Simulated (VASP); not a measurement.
GaBiH2: single point with PBE+D3(BJ)

The system is GaBiH2, a slab with vacuum.

```
CELL_PARAMETERS angstrom
4.40910 0.00000 0.00000
-2.20455 3.81839 0.00000
0.00000 0.00000 32.00000
ATOMIC_POSITIONS crystal
Ga 0.33333 0.66667 0.51406
Bi 0.66667 0.33333 0.48594
H 0.33333 0.66667 0.56188
H 0.66667 0.33333 0.43000
```

The cell was built by a generator and needn't be a form met in nature.

```json
{
  "Program": "VASP 6.6.1",
  "Task": "single point",
  "Functional": "PBE",
  "Dispersion": "D3(BJ)",
  "Potentials or basis": "VASP PAW PBE potentials, release 64 (Ga_d, Bi_d, H)",
  "Cutoff": "520 eV",
  "k mesh": "6 × 6 × 1",
  "Occupations": "gaussian, width 0.1 eV",
  "Spin": "no spin polarisation",
  "Dipole correction": "yes",
  "Further INCAR settings": "ALGO = Fast; EDIFF = 1e-06; NBANDS = 23"
}
```

| Quantity | Value |
| --- | --- |
| Largest force | 0.562 eV/Å |
| Band gap on the k mesh | 0.53 eV, direct |
| Dispersion energy per atom | -0.094 eV |

Forces in eV/Å, atoms in the order of the input:
```
Ga   0.000  0.000 -0.562
Bi   0.000  0.000  0.021
H    0.000  0.000  0.492
H    0.000  0.000  0.050
```

Levels at points of the mesh, in eV from the valence-band top:
```
           k point  band 12  band 13  band 14  band 15  band 16  band 17  band 18  band 19
(0.00, 0.00, 0.00)    -5.89    -2.75     0.00     0.00     0.53     3.05     3.99     3.99
(0.50, 0.00, 0.00)    -6.58    -3.70    -2.64    -1.35     1.61     3.03     4.15     5.92
```

Wall time 2.2 min on 1 thread of AMD EPYC 9R45 96-Core Processor (Zen 5), with other jobs on the host, peak memory 0.69 GiB.

Caveat: spin-orbit coupling is left out, which as a rule narrows the gap of such compounds by several tenths of an eV. PBE gaps usually lie below the measured ones, often by a third to a half.
